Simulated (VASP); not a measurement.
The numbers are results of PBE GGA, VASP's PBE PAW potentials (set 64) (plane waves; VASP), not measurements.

VASP ran on this input.

### KPOINTS
```
K-points
0
Gamma
1 1 1
0 0 0
```

**INCAR**
```
# general
SYSTEM    =C36Si35
PREC      =Normal
ENCUT     =400
LREAL     =Auto
LASPH     =.TRUE.   # aspherical one-centre terms
ISYM      =0
NELECT    =282.0

# electronic loop
EDIFF     =1E-6   # SCF stop (eV)
NELM      =100   # most electronic steps
NELMIN    =4
ALGO      =Fast   # Davidson, then RMM-DIIS

# smearing
ISMEAR    =0   # Gaussian
SIGMA     =0.05   # width (eV)

# functional
GGA       =PE

# spin
ISPIN     =2
MAGMOM    =71*0.0282
NUPDOWN   =2

# output
LWAVE     =.TRUE.
LCHARG    =.FALSE.
LORBIT    =11

# other
LHYPERFINE=.TRUE.
```

**POSCAR**
```
C36Si35
1.0
  4.6409808259  -8.0384148410   0.0000000000
  4.6409808259   8.0384148410   0.0000000000
  0.0000000000   0.0000000000  10.1276834097
Si C
35 36
Cart
  9.2743851824   0.0025870087   0.0069015554
  4.6397187098  -8.0016261408   5.0318970469
  1.5255786680  -0.9050148945   7.6296608626
  1.5391843744   0.8992248918   2.5246150515
  6.1825469229  -5.3559422438   0.0063480117
  6.1581648739  -5.3779642561   5.0317759025
  3.0946114010   1.8072626514   7.6287280290
  3.0946842041   3.5755843485   2.5375158202
  3.0936397555   5.3582403583   0.0067257216
  7.7349492701  -2.6793696164   5.0617343355
  4.6397814285   4.4661848877   7.6206314059
  4.6398867912   6.2536635235   2.5376602633
  6.1870067337   5.3512603253   0.0067781344
  1.5783804100  -2.6961928659   5.0318508241
  3.0947588510  -3.5704115457   7.6104030777
  3.0945677549  -1.7921480144   2.5243139484
  3.0930008271  -0.0005820142   0.0107700652
  4.6613510394  -0.9039108503   7.6294857894
  4.6484155291   0.8994649615   2.5247534919
  4.6472069393   2.6821919119   0.0066225884
  4.6729046957   2.6620571931   5.0316804775
  6.1878700137   1.7854624527   7.6108905869
  6.1939779185   3.5720098599   2.5259698398
  3.0942435444  -5.3590656527  10.1208734126
  3.0950935214  -5.3570925032   5.0625710664
  4.6423110308  -6.2533967993   7.6105909442
  4.6364038730  -4.4662019404   2.5257852861
  4.6421575076  -2.6865908395   0.0066036354
  4.6107069213  -2.6953073164   5.0316887873
  6.1897080171  -3.5729435708   7.6201860026
  6.1896998893  -1.7836983502   2.5374467393
  6.1947629873   0.0033165270   0.0070546222
  6.1888265384   0.0378473458   5.0315053395
  7.7345629776  -0.8946843457   7.6213544739
  7.7353166214   0.9026436248   2.5262510815
  9.2750933209   0.0040124543   8.2487999405
  9.2774216030   0.0053634297   3.1583863360
  1.3231251675  -1.0214877579   5.7678429278
  1.5354484957   0.8993130145   0.6118830697
  6.1824320015  -5.3562796040   8.2479412689
  6.1828466346  -5.3564797469   3.1583902209
  3.0953790944   2.0398317561   5.7661542581
  3.0942586387   3.5721786739   0.6318054585
  3.0943909577   5.3587636349   8.2426015663
  7.7350905239  -2.6778646274   3.1748412258
  4.6319665551   4.4712321167   5.7065372061
  4.6407837954   6.2525396695   0.6324226436
  6.1881858900   5.3515841078   8.2482699294
  6.1894847720   5.3557107977   3.1585051934
  3.0950454998  -3.5723133374   5.6936260120
  3.0938637868  -1.7986840817   0.6119764399
  3.0932452527  -0.0007937107   8.2067284933
  3.0938834910   0.0019174143   2.9232649385
  4.8635441298  -1.0190677079   5.7675530512
  4.6509440812   0.8988861152   0.6118855257
  4.6476664024   2.6828924235   8.2478397996
  4.6471110631   2.6824337765   3.1583085320
  6.1908848148   1.7884805278   5.6942051534
  6.1932737054   3.5703357732   0.6295802110
  3.0950729480  -5.3579526779   8.2284882232
  3.0947165944  -5.3566799404   3.1717594416
  4.6398832571  -6.2509236274   5.6938706158
  4.6368767509  -4.4683244147   0.6288156165
  4.6418748515  -2.6861606863   8.2482597167
  4.6398819085  -2.6822634071   3.1586980934
  6.1976307440  -3.5686686566   5.7060212847
  6.1884173988  -1.7851942735   0.6324384043
  6.1944416778   0.0047955013   8.2488389999
  6.1926850118   0.0063884852   3.1584683651
  7.7348507124  -0.9043280827   5.7069857187
  7.7354216876   0.9001146302   0.6302653296
```

POTCAR, in this order: Si C (PBE.64 set). Program: vasp_gam. Read from the step before: WAVECAR.

Q: What will the output report for the largest plane-wave count and the FFT grid (NGX, NGY, NGZ)?

A: 
The largest plane-wave count is 6857. The FFT grid (NGX, NGY, NGZ) comes out as 48 × 48 × 50.

The cell is a supercell with a defect, built from SiC (4h): vac_Si, charge +2.
